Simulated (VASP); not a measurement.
Write the native input for VASP 6.6.1 that does the following.

- Task: relaxation of cell and atoms
- Functional: PBE
- Potentials or basis: VASP PAW PBE potentials, release 64 (Na_pv, Al, O)
- Cutoff: 520 eV
- k mesh: 3 × 3 × 3
- Occupations: gaussian, width 0.15 eV
- Spin: no spin polarisation
- Further INCAR settings: PREC = Normal; ALGO = Fast; EDIFF = 0.0001; IBRION = 2; EDIFFG = -0.08; NSW = 24; ISIF = 3

The structure of Na3AlO3 lies in POSCAR:

```
Na3AlO3
1.0
    4.3860822000      0.0000000000      0.0000000000
    0.0000000000      4.3860822000      0.0000000000
    0.0000000000      0.0000000000      4.3860822000
Na Al O
3 1 3
Direct
    0.0000000000      0.5000000000      0.0000000000
    0.0000000000      0.0000000000      0.5000000000
    0.5000000000      0.0000000000      0.0000000000
    0.5000000000      0.5000000000      0.5000000000
    0.5000000000      0.0000000000      0.5000000000
    0.5000000000      0.5000000000      0.0000000000
    0.0000000000      0.5000000000      0.5000000000
```

The cell was built by a generator and needn't be a form met in nature.

One way to write it, as run:

INCAR

```
PREC     = Normal         # precision mode
ENCUT    = 520            # plane-wave cutoff, eV
EDIFF    = 1E-4           # SCF threshold, eV
ISMEAR   = 0              # smearing method
SIGMA    = 0.15           # smearing width, eV
LREAL    = False          # projectors in reciprocal space
LASPH    = True           # aspherical terms in the spheres
NELM     = 60             # most SCF steps
ALGO     = Fast           # electronic algorithm
ISIF     = 3              # what is computed and relaxed
LWAVE    = False          # write WAVECAR
LCHARG   = False          # write CHGCAR
GGA      = PE             # functional
IBRION   = 2              # ionic algorithm
NSW      = 24             # ionic steps
EDIFFG   = -0.08          # ionic threshold
```

KPOINTS

```
Automatic mesh
0
Gamma
  3 3 3
```

Potentials or basis: VASP PAW PBE potentials, release 64 (Na_pv, Al, O).

The run is started by

```sh
$ cat potpaw_PBE.64/Na_pv/POTCAR potpaw_PBE.64/Al/POTCAR potpaw_PBE.64/O/POTCAR > POTCAR
$ mpirun -np 4 vasp_std > vasp.out
```

It gave:

```json
{"Relaxed volume": "11.77 Å³/atom", "Relaxed cell": "a = 4.351 Å, b = 4.351 Å, c = 4.351 Å, α = 90.00°, β = 90.00°, γ = 90.00°", "Space group after relaxing (to 0.05 Å)": "Pm-3m (No. 221)", "Energy gained by relaxing": "2.6 meV/atom", "Ionic steps": "2", "Pressure after relaxing": "0.1 GPa", "Band gap on the k mesh": "1.73 eV, indirect (least direct gap 1.85 eV)"}
```

Caveat: the k mesh is coarse (spacing up to 0.48 Å⁻¹), so the values aren't converged; an odd mesh through Γ misses points on the zone boundary, where band edges often lie.

Run time: 3.5 s on 4 MPI ranks on AMD EPYC 7R13 Processor (Zen 3), with other jobs on the host, peak memory 0.09 GiB a rank.
